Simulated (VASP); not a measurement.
A convergence study with VASP on Au (fcc): one setting is varied, all else stays as given below, so the limit is that of these other settings.

```yaml
crystal:
  lattice:
    - [0.00000, 2.04000, 2.04000]
    - [2.04000, 0.00000, 2.04000]
    - [2.04000, 2.04000, 0.00000]
  atoms:
    - { symbol: Au, position: [0.00000, 0.00000, 0.00000] }
```

All values below come from PBE GGA, VASP's PBE PAW potentials (set 64) (plane waves; VASP 6.6.1). The tightest run used: 550 eV cut-off, 21×21×21 Monkhorst-Pack mesh, first-order Methfessel-Paxton smearing of 0.10 eV, potentials Au.

The reference is 21×21×21 mesh, which took about 20 core-seconds. Costs are core time on shared hosts, one run each; read them as rough ratios.

Of the settings 1×1×1 mesh; 2×2×2 mesh; 3×3×3 mesh; 4×4×4 mesh; 5×5×5 mesh; 6×6×6 mesh; 7×7×7 mesh; 8×8×8 mesh; 9×9×9 mesh; 10×10×10 mesh; 11×11×11 mesh; 12×12×12 mesh; 13×13×13 mesh; 14×14×14 mesh; 15×15×15 mesh; 16×16×16 mesh; 17×17×17 mesh; 18×18×18 mesh; 19×19×19 mesh; 20×20×20 mesh; 21×21×21 mesh, which is the lowest that keeps the difference from the reference in the stress, largest component (GPa) within 0.5 from there on, and what does it cost?

7×7×7 mesh; its cost over the reference is about 1/5.
```tsv
setting	difference in the stress, largest component (GPa)	cost over the reference
1×1×1 mesh	94.65	about 1/7
2×2×2 mesh	7.40	about 1/7
3×3×3 mesh	5.88	about 1/8
4×4×4 mesh	2.26	about 1/5
5×5×5 mesh	0.41	about 1/5
6×6×6 mesh	0.69	about 1/5
7×7×7 mesh	0.06	about 1/5
8×8×8 mesh	0.07	about 1/2
9×9×9 mesh	0.10	about 1/5
10×10×10 mesh	0.11	within a factor of 2
11×11×11 mesh	0.20	about 1/3
12×12×12 mesh	0.30	within a factor of 2
13×13×13 mesh	0.14	about 1/2
14×14×14 mesh	0.24	within a factor of 2
15×15×15 mesh	0.08	within a factor of 2
16×16×16 mesh	0.11	within a factor of 2
17×17×17 mesh	0.01	within a factor of 2
18×18×18 mesh	0.11	about 3 times
19×19×19 mesh	0.13	within a factor of 2
20×20×20 mesh	0.10	about 3 times
21×21×21 mesh	0.00	reference
```

Left out are rungs that failed or repeat a setting and relaxations that didn't move; long series are thinned to 24 rows.

The compound is Au in the fcc structure. The cell was not relaxed at this level.
